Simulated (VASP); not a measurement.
Level of theory: PBE GGA, VASP's PBE PAW potentials (set 64) (plane waves; VASP).

Input for VASP

### KPOINTS
```
Automatic mesh
0
Gamma
4 4 1
0 0 0
```

INCAR:
```
# general
SYSTEM   =  Ge(100) with 1 SiH3 and H
PREC     =  Normal
ENCUT    =  450
LREAL    =  Auto
LASPH    =  .TRUE.   # aspherical one-centre terms
SYMPREC  =  1E-4

# electronic loop
EDIFF    =  1E-5   # SCF stop (eV)
NELM     =  100
NELMIN   =  4
ALGO     =  Normal
LMAXMIX  =  4

# smearing
ISMEAR   =  0   # Gaussian
SIGMA    =  0.05

# functional
GGA      =  PE   # PBE

# ions
IBRION   =  2   # conjugate gradients
NSW      =  120   # most ionic steps
ISIF     =  2
EDIFFG   =  -0.03   # ionic stop

# output
LWAVE    =  .TRUE.
LCHARG   =  .FALSE.

# other
LDIPOL   =  .TRUE.
IDIPOL   =  3
DIPOL    =  0.5 0.5 0.5
```

**POSCAR**
```
Ge(100) with 1 SiH3 and H
1.0
  8.1458700000   0.0000000000   0.0000000000
  0.0000000000   8.1458700000   0.0000000000
  0.0000000000   0.0000000000  28.8606000000
Ge H Si
32 14 1
Cart
  8.1455910406   0.0022359859   8.4698684927
  2.0358263638   0.0000273718   9.8803681982
  2.0374967519   2.0044986650  11.3583462549
  0.0007659871   1.9901012120  12.8060695801
  0.0000691210   8.1393086312  14.3612008375
  2.0331404123   8.1249005438  15.8545411404
  2.0309408987   2.1498292742  17.1648924397
  8.1450178092   2.7423052880  18.4973533772
  8.1455071113   4.0722509986   8.5113655823
  2.0364572492   4.0716255213   9.9346333788
  2.0371687845   6.1381827955  11.3551686855
  0.0007496041   6.1484860568  12.8021402411
  0.0012939071   4.0696444408  14.1562084315
  2.0286153139   4.0601487961  15.5599693254
  2.0281854262   5.9583223443  17.1721537609
  0.0001380277   5.2820143362  18.4576153065
  4.0718269564   0.0005583644   8.4688316843
  6.1089879420   0.0002922282   9.8789027060
  6.1089715566   2.0039239486  11.3583467137
  4.0734768030   1.9861524893  12.8121428316
  4.0733840281   8.1351176153  14.3648716085
  6.1140320594   8.1262569013  15.8538582871
  6.1149766390   2.1505809393  17.1640388125
  4.0729353975   2.7933073279  18.4380643684
  4.0734117240   4.0725798946   8.5109892199
  6.1105963888   4.0709613640   9.9354178244
  6.1096688211   6.1377116025  11.3556699220
  4.0738454623   6.1463184318  12.8065829842
  4.0726669553   4.0649667988  14.1670045067
  6.1181215370   4.0616993412  15.5593271367
  6.1184865030   5.9582471930  17.1732617021
  4.0730280755   5.3187141279  18.4383411415
  0.0000974816   1.2274920791   7.5163245344
  0.0000610468   6.9208465211   7.5180584851
  0.0002907986   5.2981439693   7.5570281855
  0.0004389264   2.8503584761   7.5542692854
  4.0729426082   1.2268618078   7.5174049397
  4.0729403763   6.9201181085   7.5170944400
  4.0731073348   5.2972384646   7.5563715636
  4.0729945007   2.8502027825   7.5550278718
  7.0121319360   2.6287400349  21.5448395414
  7.9925669276   0.5008261250  20.8879635840
  1.2795255262   2.3793197067  21.4661040756
  8.1457432706   5.8530063958  19.9188107742
  4.0747272225   2.2538944928  19.9073619041
  4.0731657073   5.8736659488  19.9069341380
  8.1445245190   1.9893444900  20.8001167084
```

POTCAR, in this order: Ge H Si (PBE.64 set). Program: vasp_std.

Output of the run:

File OUTCAR:
```
 ion  position               nearest neighbor table
   1  1.000  0.000  0.293-  33 1.55  34 1.55  18 2.48   2 2.48
   2  0.250  0.000  0.342-   1 2.48  17 2.48   3 2.49  11 2.49
   3  0.250  0.246  0.394-   2 2.49   4 2.50  20 2.50  10 2.51
   4  0.000  0.244  0.444-  13 2.48   3 2.50  19 2.50   5 2.53
   5  0.000  0.999  0.498-  22 2.52   6 2.52  12 2.53   4 2.53
   6  0.250  0.997  0.549-   5 2.52  21 2.53   7 2.54  15 2.54
   7  0.249  0.264  0.595-  24 2.49  14 2.50   8 2.50   6 2.54
   8  1.000  0.337  0.641-  47 2.42  23 2.50   7 2.50  16 2.54
   9  1.000  0.500  0.295-  36 1.55  35 1.55  26 2.48  10 2.48
  10  0.250  0.500  0.344-   9 2.48  25 2.49  11 2.51   3 2.51
  11  0.250  0.754  0.393-   2 2.49  12 2.50  28 2.50  10 2.51
  12  0.000  0.755  0.444-  13 2.48  11 2.50  27 2.50   5 2.53
  13  0.000  0.500  0.491-  14 2.47  30 2.47   4 2.48  12 2.48
  14  0.249  0.498  0.539-  13 2.47  29 2.47  15 2.49   7 2.50
  15  0.249  0.731  0.595-  32 2.49  14 2.49  16 2.49   6 2.54
  16  0.000  0.648  0.640-  44 1.57  31 2.49  15 2.49   8 2.54
  17  0.500  0.000  0.293-  37 1.55  38 1.55   2 2.48  18 2.48
  18  0.750  0.000  0.342-   1 2.48  17 2.48  19 2.49  27 2.49
  19  0.750  0.246  0.394-  18 2.49   4 2.50  20 2.50  26 2.51
  20  0.500  0.244  0.444-  29 2.48  19 2.50   3 2.50  21 2.53
  21  0.500  0.999  0.498-  22 2.53   6 2.53  28 2.53  20 2.53
  22  0.751  0.998  0.549-   5 2.52  21 2.53  23 2.54  31 2.54
  23  0.751  0.264  0.595-  24 2.49  30 2.50   8 2.50  22 2.54
  24  0.500  0.343  0.639-  45 1.57   7 2.49  23 2.49  32 2.53
...
```

File OSZICAR:
```
...
       N       E                     dE             d eps       ncg     rms          rms(c)
DAV:   1    -0.192537520855E+03   -0.77788E-03   -0.18467E-02  1943   0.360E-01    0.446E-02
DAV:   2    -0.192537617770E+03   -0.96916E-04   -0.10929E-03  2400   0.792E-02    0.234E-02
DAV:   3    -0.192537616325E+03    0.14450E-05   -0.30047E-05  1928   0.144E-02    0.141E-02
DAV:   4    -0.192537617126E+03   -0.80035E-06   -0.11958E-05  1368   0.943E-03
  18 F= -.19253762E+03 E0= -.19253762E+03  d E =-.872757E-03
       N       E                     dE             d eps       ncg     rms          rms(c)
DAV:   1    -0.192537772045E+03   -0.15572E-03   -0.10213E-02  1943   0.268E-01    0.335E-02
DAV:   2    -0.192537826584E+03   -0.54540E-04   -0.60914E-04  2408   0.590E-02    0.174E-02
DAV:   3    -0.192537826157E+03    0.42689E-06   -0.15349E-05  1456   0.106E-02    0.104E-02
DAV:   4    -0.192537827260E+03   -0.11028E-05   -0.87550E-06  1319   0.782E-03
  19 F= -.19253783E+03 E0= -.19253783E+03  d E =-.108289E-02
       N       E                     dE             d eps       ncg     rms          rms(c)
DAV:   1    -0.192538443493E+03   -0.61734E-03   -0.18142E-02  1940   0.359E-01    0.415E-02
DAV:   2    -0.192538516850E+03   -0.73358E-04   -0.89244E-04  2400   0.686E-02    0.210E-02
DAV:   3    -0.192538514887E+03    0.19636E-05   -0.25511E-05  1888   0.131E-02    0.124E-02
DAV:   4    -0.192538515019E+03   -0.13252E-06   -0.10334E-05  1320   0.835E-03
  20 F= -.19253852E+03 E0= -.19253852E+03  d E =-.687759E-03
       N       E                     dE             d eps       ncg     rms          rms(c)
DAV:   1    -0.192538630911E+03   -0.11602E-03   -0.65876E-03  1940   0.217E-01    0.254E-02
DAV:   2    -0.192538658554E+03   -0.27644E-04   -0.33135E-04  2400   0.417E-02    0.127E-02
DAV:   3    -0.192538658064E+03    0.49057E-06   -0.88265E-06  1368   0.789E-03    0.748E-03
DAV:   4    -0.192538658362E+03   -0.29835E-06   -0.44125E-06  1240   0.553E-03
  21 F= -.19253866E+03 E0= -.19253866E+03  d E =-.831102E-03
       N       E                     dE             d eps       ncg     rms          rms(c)
DAV:   1    -0.192539175945E+03   -0.51788E-03   -0.19473E-02  1940   0.373E-01    0.420E-02
DAV:   2    -0.192539264166E+03   -0.88221E-04   -0.10265E-03  2424   0.733E-02    0.209E-02
DAV:   3    -0.192539262526E+03    0.16401E-05   -0.23541E-05  1704   0.129E-02    0.127E-02
DAV:   4    -0.192539262939E+03   -0.41255E-06   -0.11186E-05  1240   0.908E-03
  22 F= -.19253926E+03 E0= -.19253926E+03  d E =-.604577E-03
       N       E                     dE             d eps       ncg     rms          rms(c)
DAV:   1    -0.192539323928E+03   -0.61402E-04   -0.47209E-03  1956   0.184E-01    0.210E-02
DAV:   2    -0.192539346275E+03   -0.22348E-04   -0.25542E-04  2424   0.365E-02    0.104E-02
DAV:   3    -0.192539346240E+03    0.35213E-07   -0.55730E-06  1296   0.652E-03    0.623E-03
DAV:   4    -0.192539346715E+03   -0.47443E-06   -0.29999E-06  1189   0.486E-03
  23 F= -.19253935E+03 E0= -.19253935E+03  d E =-.688353E-03
       N       E                     dE             d eps       ncg     rms          rms(c)
DAV:   1    -0.192539619771E+03   -0.27353E-03   -0.21213E-02  1940   0.386E-01    0.426E-02
DAV:   2    -0.192539710642E+03   -0.90871E-04   -0.10674E-03  2408   0.736E-02    0.210E-02
DAV:   3    -0.192539709374E+03    0.12676E-05   -0.23956E-05  1696   0.130E-02    0.125E-02
DAV:   4    -0.192539709597E+03   -0.22249E-06   -0.10854E-05  1336   0.918E-03
  24 F= -.19253971E+03 E0= -.19253971E+03  d E =-.362882E-03
       N       E                     dE             d eps       ncg     rms          rms(c)
DAV:   1    -0.192539711575E+03   -0.22003E-05   -0.83117E-05  2054   0.242E-02    0.334E-03
DAV:   2    -0.192539712080E+03   -0.50572E-06   -0.45632E-06  1178   0.529E-03    0.178E-03
DAV:   3    -0.192539712295E+03   -0.21427E-06   -0.81747E-07  1162   0.239E-03    0.822E-04
DAV:   4    -0.192539712444E+03   -0.14890E-06   -0.29588E-07  1136   0.142E-03
  25 F= -.19253971E+03 E0= -.19253971E+03  d E =-.365729E-03
       N       E                     dE             d eps       ncg     rms          rms(c)
DAV:   1    -0.192539960886E+03   -0.24859E-03   -0.16178E-02  1940   0.338E-01    0.392E-02
DAV:   2    -0.192540039859E+03   -0.78974E-04   -0.90305E-04  2408   0.701E-02    0.203E-02
DAV:   3    -0.192540037671E+03    0.21885E-05   -0.18670E-05  1616   0.117E-02    0.124E-02
DAV:   4    -0.192540036885E+03    0.78618E-06   -0.11092E-05  1320   0.903E-03
  26 F= -.19254004E+03 E0= -.19254004E+03  d E =-.324441E-03
       N       E                     dE             d eps       ncg     rms          rms(c)
DAV:   1    -0.192540037090E+03    0.58100E-06   -0.58461E-06  1211   0.681E-03    0.159E-03
DAV:   2    -0.192540037194E+03   -0.10365E-06   -0.87705E-07  1143   0.264E-03    0.118E-03
DAV:   3    -0.192540037392E+03   -0.19791E-06   -0.35866E-07  1132   0.161E-03    0.446E-04
DAV:   4    -0.192540037527E+03   -0.13562E-06   -0.13234E-07  1100   0.981E-04
  27 F= -.19254004E+03 E0= -.19254004E+03  d E =-.325084E-03
       N       E                     dE             d eps       ncg     rms          rms(c)
DAV:   1    -0.192540260289E+03   -0.22290E-03   -0.15319E-02  1940   0.330E-01    0.378E-02
DAV:   2    -0.192540330912E+03   -0.70623E-04   -0.83183E-04  2408   0.659E-02    0.191E-02
DAV:   3    -0.192540328909E+03    0.20035E-05   -0.17744E-05  1584   0.110E-02    0.115E-02
DAV:   4    -0.192540328470E+03    0.43920E-06   -0.97286E-06  1312   0.804E-03
  28 F= -.19254033E+03 E0= -.19254033E+03  d E =-.290942E-03
       N       E                     dE             d eps       ncg     rms          rms(c)
DAV:   1    -0.192540331100E+03   -0.21915E-05   -0.27227E-04  2093   0.440E-02    0.555E-03
DAV:   2    -0.192540332515E+03   -0.14148E-05   -0.15541E-05  1330   0.943E-03    0.271E-03
DAV:   3    -0.192540332723E+03   -0.20792E-06   -0.15368E-06  1120   0.328E-03    0.149E-03
DAV:   4    -0.192540332870E+03   -0.14711E-06   -0.42000E-07  1150   0.173E-03
  29 F= -.19254033E+03 E0= -.19254033E+03  d E =-.295343E-03
       N       E                     dE             d eps       ncg     rms          rms(c)
DAV:   1    -0.192540631502E+03   -0.29878E-03   -0.13825E-02  1940   0.325E-01    0.338E-02
DAV:   2    -0.192540678309E+03   -0.46806E-04   -0.58337E-04  2392   0.560E-02    0.178E-02
DAV:   3    -0.192540676685E+03    0.16240E-05   -0.15513E-05  1519   0.103E-02    0.103E-02
DAV:   4    -0.192540677064E+03   -0.37950E-06   -0.84082E-06  1303   0.724E-03
  30 F= -.19254068E+03 E0= -.19254068E+03  d E =-.344194E-03
       N       E                     dE             d eps       ncg     rms          rms(c)
DAV:   1    -0.192540722556E+03   -0.45871E-04   -0.42060E-03  1940   0.179E-01    0.190E-02
DAV:   2    -0.192540737798E+03   -0.15242E-04   -0.18395E-04  2440   0.314E-02    0.994E-03
DAV:   3    -0.192540737592E+03    0.20639E-06   -0.43033E-06  1237   0.579E-03    0.573E-03
DAV:   4    -0.192540738028E+03   -0.43652E-06   -0.29241E-06  1170   0.452E-03
  31 F= -.19254074E+03 E0= -.19254074E+03  d E =-.405158E-03
       N       E                     dE             d eps       ncg     rms          rms(c)
DAV:   1    -0.192541009696E+03   -0.27210E-03   -0.83518E-03  1940   0.255E-01    0.257E-02
DAV:   2    -0.192541034214E+03   -0.24519E-04   -0.31250E-04  2432   0.416E-02    0.141E-02
DAV:   3    -0.192541033314E+03    0.90055E-06   -0.93928E-06  1344   0.797E-03    0.800E-03
DAV:   4    -0.192541033635E+03   -0.32089E-06   -0.49846E-06  1221   0.572E-03
  32 F= -.19254103E+03 E0= -.19254103E+03  d E =-.295606E-03
```

### OUTCAR
```
------------------------ aborting loop because EDIFF is reached ----------------------------------------
  FORCE on cell =-STRESS in cart. coord.  units (eV):
  Direction    XX          YY          ZZ          XY          YZ          ZX
  --------------------------------------------------------------------------------------
  Total        1.2465607      4.9814489     -1.3937866     -0.0249369      0.2364135      0.0350073
  in kB        1.0429025      4.1675993     -1.1660752     -0.0208628      0.1977892      0.0292880
  external PRESSURE =       1.3481422 kB  Pullay stress =       0.0000000 kB
  volume of cell :     1915.05
      direct lattice vectors                 reciprocal lattice vectors
     8.145870000  0.000000000  0.000000000     0.122761596  0.000000000  0.000000000
     0.000000000  8.145870000  0.000000000     0.000000000  0.122761596  0.000000000
     0.000000000  0.000000000 28.860600000     0.000000000  0.000000000  0.034649314
 POSITION                                       TOTAL-FORCE (eV/Angst)
 -----------------------------------------------------------------------------------
      0.00017      0.00129      8.46519         0.006646     -0.001411      0.000865
      2.03987      8.13765      9.87167        -0.004855     -0.004337     -0.004562
      2.03725      1.98401     11.36707        -0.004343     -0.009274      0.000238
      8.14448      1.97106     12.81139         0.003973      0.011282     -0.020088
      8.14522      8.12981     14.36184         0.003821     -0.004513     -0.008543
      2.03524      8.12404     15.85167        -0.004021     -0.010600     -0.004383
      2.02055      2.14571     17.15067        -0.004769      0.001333     -0.012462
      8.14400      2.77380     18.47866        -0.007374      0.000898     -0.002916
      0.00557      4.07534      8.56256         0.005822     -0.005080      0.012972
      2.04158      4.06226      9.97236         0.017312     -0.001629      0.010693
      2.03957      6.14147     11.36280         0.000112     -0.004865     -0.000138
      8.14586      6.14843     12.80352        -0.002813      0.014255     -0.011205
      0.00068      4.06340     14.14322        -0.009318     -0.012860      0.003226
      2.02878      4.06088     15.55495         0.007005      0.003803      0.000505
      2.03609      5.96051     17.16554         0.009078      0.006164     -0.008696
      0.00032      5.30905     18.43924         0.002802     -0.002082      0.003700
      4.07528      8.14568      8.46415        -0.010346      0.023403     -0.008947
      6.10900      8.14336      9.87330         0.004238     -0.005664      0.003654
      6.10762      1.98955     11.36594         0.005515      0.005885     -0.011416
      4.07361      1.97670     12.81407        -0.014332      0.008371      0.007221
      4.07369      8.13392     14.36392        -0.010563      0.010407     -0.000908
      6.11096      8.12571     15.85112        -0.000059     -0.002897      0.020878
      6.12068      2.14809     17.15035        -0.000723     -0.012643     -0.008656
      4.07099      2.77806     18.41631         0.002118      0.016123      0.024598
      4.07489      4.07014      8.55528         0.011212     -0.000021      0.019919
      6.11096      4.06719      9.96871        -0.002646     -0.015518      0.012967
      6.10658      6.14345     11.36231         0.005459     -0.010311     -0.015847
      4.07327      6.14678     12.81328        -0.000402      0.017041      0.006861
      4.07310      4.06252     14.16082        -0.007162     -0.011714     -0.001641
      6.11671      4.06108     15.55335         0.003368      0.004746      0.006305
      6.11238      5.96209     17.16231        -0.014968      0.001153     -0.012188
      4.07436      5.30877     18.43669         0.008066     -0.010377      0.005274
      0.00110      1.23237      7.51872        -0.000119      0.000439      0.006856
      8.14304      6.92688      7.50618        -0.001619      0.002687     -0.007073
      0.00170      5.30713      7.61909         0.004538      0.003232      0.017176
      0.00012      2.85341      7.60542         0.002201      0.015092      0.012306
      4.07255      1.23005      7.51620        -0.000972     -0.005417      0.007991
      4.07604      6.92548      7.50612         0.000691     -0.007597     -0.011763
      4.07124      5.30567      7.61645        -0.001202     -0.003225      0.013397
      4.07328      2.84850      7.60032         0.000993      0.002778     -0.002959
      7.00269      2.62706     21.49792        -0.010512      0.000753     -0.001871
      8.00122      0.51601     20.80949         0.002753     -0.008381     -0.002862
      1.27606      2.39601     21.42262         0.001960      0.003448     -0.000511
      8.14487      5.86753     19.90523        -0.001202     -0.001413     -0.014109
      4.07393      2.24190     19.88828        -0.000365     -0.003805     -0.001483
      4.07351      5.85633     19.90507        -0.000023     -0.003706     -0.011575
      8.14174      2.00279     20.75989         0.005023      0.006048     -0.010803
 -----------------------------------------------------------------------------------
    total drift:                                0.039738     -0.278493      0.182413
  FREE ENERGIE OF THE ION-ELECTRON SYSTEM (eV)
  ---------------------------------------------------
  free  energy   TOTEN  =      -192.5410336345 eV

  energy  without entropy=     -192.5410336345  energy(sigma->0) =     -192.54103363

 reached required accuracy - stopping structural energy minimisation
```
(Selected blocks of OUTCAR.)

File CONTCAR:
```
Ge(100) with 1 SiH3 and H
   1.00000000000000
     8.1458700000000004    0.0000000000000000    0.0000000000000000
     0.0000000000000000    8.1458700000000004    0.0000000000000000
     0.0000000000000000    0.0000000000000000   28.8606000000000016
  Ge              H               Si
    32    14     1
Direct
     0.0000212163223626    0.0001589494469728    0.2933129788511991
     0.2504175611557532    0.9989903302386693    0.3420467635275997
     0.2500961971203524    0.2435608064700276    0.3938611039531037
     0.9998288828096011    0.2419703364047897    0.4439059937812593
     0.9999196785428102    0.9980280740714004    0.4976279772640695
     0.2498491064178051    0.9973201167608561    0.5492496160585791
     0.2480457824424331    0.2634107239301025    0.5942589241877405
     0.9997699486411806    0.3405167119549621    0.6402728214352364
     0.0006842942708872    0.5002957417121812    0.2966869258883262
     0.2506281586072688    0.4986900977519268    0.3455355550741402
     0.2503805644462728    0.7539367763475182    0.3937131428490408
     0.9999984675896153    0.7547904834121615    0.4436330172162637
     0.0000833771519519    0.4988293799905872    0.4900528359953431
     0.2490561365500687    0.4985206539182720    0.5389684944230227
     0.2499535655959260    0.7317217354785324    0.5947741517118249
     0.0000395120163704    0.6517470727224468    0.6389068853351848
     0.5002883988557411    0.9999767772025987    0.2932770877125859
     0.7499502273433362    0.9996917655782274    0.3421032115402174
     0.7497812113089731    0.2442408175941659    0.3938219011496861
     0.5000823477365955    0.2426630820172790    0.4439985901021903
     0.5000925305508184    0.9985330390741155    0.4977000105373857
     0.7501907259254817    0.9975247470657741    0.5492303215903547
     0.7513842966764519    0.2637031521853129    0.5942477597387923
     0.4997609575966100    0.3410385417179440    0.6381126852820790
     0.5002401897320462    0.4996565054354674    0.2964345386682671
     0.7501914036229768    0.4992945023369630    0.3454090693540402
     0.7496536705753574    0.7541801391429607    0.3936963378447604
     0.5000410814188485    0.7545879751976139    0.4439715185568133
     0.5000201342055791    0.4987215275223423    0.4906628689314148
     0.7508975894994956    0.4985444270543852    0.5389128819878385
     0.7503652268107429    0.7319158809907631    0.5946622881156558
     0.5001754778098838    0.6517133217054256    0.6388185760674191
     0.0001348206374558    0.1512876029153835    0.2605183830999336
     0.9996530136284323    0.8503544461700557    0.2600839905982309
     0.0002084760522466    0.6515120382070962    0.2639961184862056
     0.0000142001148367    0.3502894270858400    0.2635225600741462
     0.4999522011836217    0.1510031028284352    0.2604312575773476
     0.5003810971588384    0.8501830113577961    0.2600817879579317
     0.4997924099475439    0.6513328397768652    0.2639046859636137
     0.5000424243018309    0.3496867742140332    0.2633459174899935
     0.8596609905089130    0.3225023547256482    0.7448881343165844
     0.9822419392543070    0.0633459898494118    0.7210347236710277
     0.1566515159713987    0.2941380595221958    0.7422790805280332
     0.9998777375856317    0.7203077418789355    0.6897025660957626
     0.5001219351848242    0.2752188904353125    0.6891151745072382
     0.5000706875036476    0.7189325301452788    0.6896969999640942
     0.9994926316168713    0.2458659983549657    0.7193157850384260
```

OUTCAR:
```
 val. band max:       -1.4562004107   @ k =   0.0000   0.2500   0.0000

 cond. band min:      -0.7394330216   @ k =   0.0000   0.0000   0.0000


 Fermi energy:        -1.2036624856

 k-point     1 :       0.0000    0.0000    0.0000
  band No.  band energies     occupation
      1     -13.1957      2.00000
      2     -12.7712      2.00000
      3     -12.0090      2.00000
      4     -11.6015      2.00000
      5     -11.5022      2.00000
      6     -11.4782      2.00000
      7     -11.4772      2.00000
      8     -11.4533      2.00000
      9     -11.4151      2.00000
     10     -11.2019      2.00000
     11     -10.9825      2.00000
     12     -10.8678      2.00000
     13     -10.8010      2.00000
     14     -10.0492      2.00000
     15      -9.9740      2.00000
     16      -9.6321      2.00000
     17      -9.6175      2.00000
     18      -9.6145      2.00000
     19      -9.6112      2.00000
     20      -9.5893      2.00000
     21      -9.4863      2.00000
     22      -9.4798      2.00000
     23      -8.8887      2.00000
     24      -8.2336      2.00000
     25      -8.1290      2.00000
     26      -8.0561      2.00000
     27      -7.9600      2.00000
     28      -7.9347      2.00000
     29      -7.7489      2.00000
     30      -7.6558      2.00000
     31      -7.3662      2.00000
     32      -6.7086      2.00000
     33      -6.5662      2.00000
     34      -6.2088      2.00000
     35      -5.5319      2.00000
     36      -5.4833      2.00000
     37      -5.4672      2.00000
     38      -5.2210      2.00000
     39      -4.8831      2.00000
     40      -4.4930      2.00000
     41      -4.4823      2.00000
     42      -4.4482      2.00000
     43      -4.3455      2.00000
     44      -4.2375      2.00000
     45      -4.1773      2.00000
     46      -4.1704      2.00000
     47      -4.1289      2.00000
     48      -4.0025      2.00000
     49      -3.9328      2.00000
     50      -3.8831      2.00000
     51      -3.8180      2.00000
...
```

The cell is a thin slab with vacuum, built from Ge (diamond).
